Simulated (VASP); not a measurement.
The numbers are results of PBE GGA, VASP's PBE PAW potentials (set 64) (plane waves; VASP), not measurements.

VASP ran on this input.

KPOINTS:
```
Automatic mesh
0
Gamma
9 7 1
0 0 0
```

POSCAR:
```
VN(110) slab
1.0
  2.9133829971   0.0000000000   0.0000000000
  0.0000000000   4.1201458512   0.0000000000
  0.0000000000   0.0000000000  26.5815966667
V N
8 8
Cart
  0.0000000000   0.0000000000   8.4052793349
  1.4566914985   2.0600729256   9.4180893135
  0.0000000000   0.0000000000  11.2182403189
  1.4566914985   2.0600729256  12.4294649177
  0.0000000000   0.0000000000  14.1521317490
  1.4566914985   2.0600729256  15.3633563478
  0.0000000000   0.0000000000  17.1635073532
  1.4566914985   2.0600729256  18.1763173318
  1.4566914985   0.0000000000   9.6558076420
  0.0000000000   2.0600729256   8.1020202042
  1.4566914985   0.0000000000  12.6201525894
  0.0000000000   2.0600729256  11.0077070956
  1.4566914985   0.0000000000  15.5738895711
  0.0000000000   2.0600729256  13.9614440773
  1.4566914985   0.0000000000  18.4795764625
  0.0000000000   2.0600729256  16.9257890247
```

### INCAR
```
ALGO = Normal
DIPOL = 0.5 0.5 0.5
EDIFF = 1E-5
EDIFFG = -0.03
ENCUT = 450
GGA = PE
IBRION = 2
IDIPOL = 3
ISIF = 2
ISMEAR = 1
LASPH = .TRUE.
LCHARG = .FALSE.
LDIPOL = .TRUE.
LMAXMIX = 4
LREAL = .FALSE.
LWAVE = .TRUE.
NELM = 100
NELMIN = 4
NSW = 120
PREC = Normal
SIGMA = 0.1
SYSTEM = VN(110) slab
```

POTCAR, in this order: V_sv N (PBE.64 set). Program: vasp_std.

The run wrote:

File OSZICAR:
```
       N       E                     dE             d eps       ncg     rms          rms(c)
DAV:   1     0.202759666424E+04    0.20276E+04   -0.82443E+04  4048   0.151E+03
DAV:   2     0.516824299912E+02   -0.19759E+04   -0.19246E+04  3708   0.513E+02
DAV:   3    -0.183880482236E+03   -0.23556E+03   -0.23198E+03  4778   0.161E+02
DAV:   4    -0.194426672991E+03   -0.10546E+02   -0.10419E+02  4208   0.335E+01
DAV:   5    -0.194705057854E+03   -0.27838E+00   -0.27499E+00  4160   0.556E+00    0.825E+01
DAV:   6    -0.166664045203E+03    0.28041E+02   -0.49935E+02  4324   0.886E+01    0.403E+01
DAV:   7    -0.204748843334E+03   -0.38085E+02   -0.76592E+02  4652   0.115E+02    0.551E+01
DAV:   8    -0.174425603104E+03    0.30323E+02   -0.22321E+02  4728   0.741E+01    0.468E+01
DAV:   9    -0.161925594623E+03    0.12500E+02   -0.17057E+02  4618   0.429E+01    0.329E+01
DAV:  10    -0.161978930009E+03   -0.53335E-01   -0.58440E+01  4606   0.335E+01    0.324E+01
DAV:  11    -0.152533647050E+03    0.94453E+01   -0.24103E+01  4596   0.214E+01    0.937E+00
DAV:  12    -0.152540514190E+03   -0.68671E-02   -0.10674E+01  4520   0.146E+01    0.103E+01
DAV:  13    -0.151740698730E+03    0.79982E+00   -0.32321E+00  4632   0.731E+00    0.226E+00
DAV:  14    -0.151766081457E+03   -0.25383E-01   -0.42770E-01  4480   0.282E+00    0.231E+00
DAV:  15    -0.151754522569E+03    0.11559E-01   -0.30530E-01  4608   0.306E+00    0.205E+00
DAV:  16    -0.151726691753E+03    0.27831E-01   -0.11368E-01  4602   0.165E+00    0.813E-01
DAV:  17    -0.151730212639E+03   -0.35209E-02   -0.84438E-02  4600   0.128E+00    0.956E-01
DAV:  18    -0.151723248593E+03    0.69640E-02   -0.23791E-02  4592   0.616E-01    0.244E-01
DAV:  19    -0.151723133432E+03    0.11516E-03   -0.28346E-03  4786   0.229E-01    0.104E-01
DAV:  20    -0.151723301462E+03   -0.16803E-03   -0.95413E-04  4656   0.123E-01    0.110E-01
DAV:  21    -0.151723415343E+03   -0.11388E-03   -0.35994E-04  3758   0.801E-02    0.420E-02
DAV:  22    -0.151723662636E+03   -0.24729E-03   -0.15222E-04  3656   0.609E-02    0.624E-02
DAV:  23    -0.151723767308E+03   -0.10467E-03   -0.55543E-05  3570   0.424E-02    0.328E-02
DAV:  24    -0.151723899961E+03   -0.13265E-03   -0.29510E-05  2810   0.212E-02    0.308E-02
DAV:  25    -0.151723938746E+03   -0.38785E-04   -0.37256E-05  2936   0.297E-02    0.102E-02
DAV:  26    -0.151723984634E+03   -0.45888E-04   -0.11679E-05  2426   0.134E-02    0.669E-03
DAV:  27    -0.151724007150E+03   -0.22516E-04   -0.11158E-05  2480   0.165E-02    0.159E-02
DAV:  28    -0.151724036668E+03   -0.29518E-04   -0.31003E-06  2130   0.847E-03    0.127E-02
DAV:  29    -0.151724078108E+03   -0.41439E-04   -0.62417E-06  2310   0.821E-03    0.663E-03
DAV:  30    -0.151724087933E+03   -0.98248E-05   -0.21075E-06  1954   0.628E-03
   1 F= -.15172409E+03 E0= -.15172581E+03  d E =-.151724E+03
       N       E                     dE             d eps       ncg     rms          rms(c)
DAV:   1    -0.151723709637E+03    0.36847E-03   -0.11068E-01  4088   0.264E+00    0.830E-02
DAV:   2    -0.151725319030E+03   -0.16094E-02   -0.11090E-02  4312   0.536E-01    0.357E-01
DAV:   3    -0.151724368981E+03    0.95005E-03   -0.38699E-03  4594   0.329E-01    0.726E-02
DAV:   4    -0.151724422572E+03   -0.53591E-04   -0.58448E-04  4450   0.137E-01    0.102E-01
DAV:   5    -0.151724378416E+03    0.44156E-04   -0.32315E-04  4034   0.105E-01    0.649E-02
DAV:   6    -0.151724417937E+03   -0.39521E-04   -0.30584E-04  4560   0.115E-01    0.865E-02
DAV:   7    -0.151724367818E+03    0.50119E-04   -0.26979E-04  3812   0.106E-01    0.144E-02
DAV:   8    -0.151724371783E+03   -0.39655E-05   -0.16933E-05  2784   0.214E-02
   2 F= -.15172437E+03 E0= -.15172619E+03  d E =-.283851E-03
```

**OUTCAR**
```
------------------------ aborting loop because EDIFF is reached ----------------------------------------
  FORCE on cell =-STRESS in cart. coord.  units (eV):
  Direction    XX          YY          ZZ          XY          YZ          ZX
  --------------------------------------------------------------------------------------
  Total        1.8343263    -19.4584937     -1.2434759      0.0000000      0.0000000      0.0000000
  in kB        9.2107700    -97.7076493     -6.2439113      0.0000000      0.0000000      0.0000000
  external PRESSURE =     -31.5802635 kB  Pullay stress =       0.0000000 kB
  volume of cell :      319.07
      direct lattice vectors                 reciprocal lattice vectors
     2.913382997  0.000000000  0.000000000     0.343243577  0.000000000  0.000000000
     0.000000000  4.120145851  0.000000000     0.000000000  0.242709854  0.000000000
     0.000000000  0.000000000 26.581596667     0.000000000  0.000000000  0.037620013
 POSITION                                       TOTAL-FORCE (eV/Angst)
 -----------------------------------------------------------------------------------
      0.00000      0.00000      8.40503         0.000000      0.000000     -0.014455
      1.45669      2.06007      9.41725         0.000000      0.000000     -0.021427
      0.00000      0.00000     11.21759         0.000000      0.000000     -0.004014
      1.45669      2.06007     12.43126         0.000000      0.000000      0.005771
      0.00000      0.00000     14.15034         0.000000      0.000000     -0.005771
      1.45669      2.06007     15.36401         0.000000      0.000000      0.004014
      0.00000      0.00000     17.16435         0.000000      0.000000      0.021427
      1.45669      2.06007     18.17656         0.000000      0.000000      0.014455
      1.45669      0.00000      9.65515         0.000000      0.000000     -0.005283
      0.00000      2.06007      8.10120         0.000000      0.000000     -0.009782
      1.45669      0.00000     12.62117         0.000000      0.000000      0.000414
      0.00000      2.06007     11.00603         0.000000      0.000000     -0.007003
      1.45669      0.00000     15.57556         0.000000      0.000000      0.007003
      0.00000      2.06007     13.96043         0.000000      0.000000     -0.000414
      1.45669      0.00000     18.48040         0.000000      0.000000      0.009782
      0.00000      2.06007     16.92644         0.000000      0.000000      0.005283
 -----------------------------------------------------------------------------------
    total drift:                                0.000000      0.000000     -0.000000
  FREE ENERGIE OF THE ION-ELECTRON SYSTEM (eV)
  ---------------------------------------------------
  free  energy   TOTEN  =      -151.7243717834 eV

  energy  without entropy=     -151.7298127461  energy(sigma->0) =     -151.72618544

 reached required accuracy - stopping structural energy minimisation
```
(Selected blocks of OUTCAR.)

### CONTCAR
```
VN(110) slab
   1.00000000000000
     2.9133829970999998    0.0000000000000000    0.0000000000000000
     0.0000000000000000    4.1201458512000002    0.0000000000000000
     0.0000000000000000    0.0000000000000000   26.5815966667000012
  V               N
     8     8
Direct
     0.0000000000000000    0.0000000000000000    0.3161974207236237
     0.5000000000000000    0.5000000000000000    0.3542770039810626
     0.0000000000000000    0.0000000000000000    0.4220059136615240
     0.5000000000000000    0.5000000000000000    0.4676639710619508
     0.0000000000000000    0.0000000000000000    0.5323360289380492
     0.5000000000000000    0.5000000000000000    0.5779940863384760
     0.0000000000000000    0.0000000000000000    0.6457229960189373
     0.5000000000000000    0.5000000000000000    0.6838025792763763
     0.5000000000000000    0.0000000000000000    0.3632270296004408
     0.0000000000000000    0.5000000000000000    0.3047670980246600
     0.5000000000000000    0.0000000000000000    0.4748083916270964
     0.0000000000000000    0.5000000000000000    0.4140471221603798
     0.5000000000000000    0.0000000000000000    0.5859528778396201
     0.0000000000000000    0.5000000000000000    0.5251916083729036
     0.5000000000000000    0.0000000000000000    0.6952329019753400
     0.0000000000000000    0.5000000000000000    0.6367729703995592
```

OUTCAR:
```
 val. band max:        2.8699778825   @ k =   0.1111   0.0000   0.0000

 cond. band min:       2.8785043804   @ k =   0.4444   0.0000   0.0000


 Fermi energy:         2.8784400176

 k-point     1 :       0.0000    0.0000    0.0000
  band No.  band energies     occupation
      1     -62.4027      2.00000
      2     -62.3789      2.00000
      3     -62.3180      2.00000
      4     -62.3139      2.00000
      5     -62.3042      2.00000
      6     -62.3036      2.00000
      7     -61.9630      2.00000
      8     -61.9630      2.00000
      9     -36.4042      2.00000
     10     -36.3643      2.00000
     11     -36.3546      2.00000
     12     -36.3400      2.00000
     13     -36.2931      2.00000
     14     -36.2669      2.00000
     15     -36.2426      2.00000
     16     -36.2332      2.00000
     17     -36.2310      2.00000
     18     -36.2305      2.00000
     19     -36.1963      2.00000
     20     -36.1355      2.00000
     21     -36.1089      2.00000
     22     -36.1033      2.00000
     23     -36.0779      2.00000
     24     -36.0740      2.00000
     25     -36.0467      2.00000
     26     -36.0007      2.00000
     27     -35.8729      2.00000
     28     -35.8709      2.00000
     29     -35.7349      2.00000
     30     -35.7349      2.00000
     31     -35.7274      2.00000
     32     -35.7274      2.00000
     33     -14.6821      2.00000
     34     -14.2202      2.00000
     35     -13.5775      2.00000
     36     -12.9156      2.00000
     37     -12.6948      2.00000
     38     -12.6595      2.00000
     39     -11.8831      2.00000
     40     -11.8543      2.00000
     41      -4.5659      2.00000
     42      -3.9185      2.00000
     43      -3.7757      2.00000
     44      -3.6058      2.00000
     45      -3.6015      2.00000
     46      -3.4877      2.00000
     47      -2.7977      2.00000
     48      -2.7970      2.00000
     49      -2.4879      2.00000
     50      -2.4356      2.00000
     51      -2.0831      2.00000
...
```

The slab is a metal: the "val. band max" and "cond. band min" are only the mesh's nearest levels below and above the Fermi energy, not the edges of a gap. Only the atoms were relaxed. The cell was held fixed, so stress remains.

The cell is a thin slab with vacuum, built from VN (rock salt, which distorts at low temperature): (110) face. The run is not spin-polarised, so no magnetic state was tried.
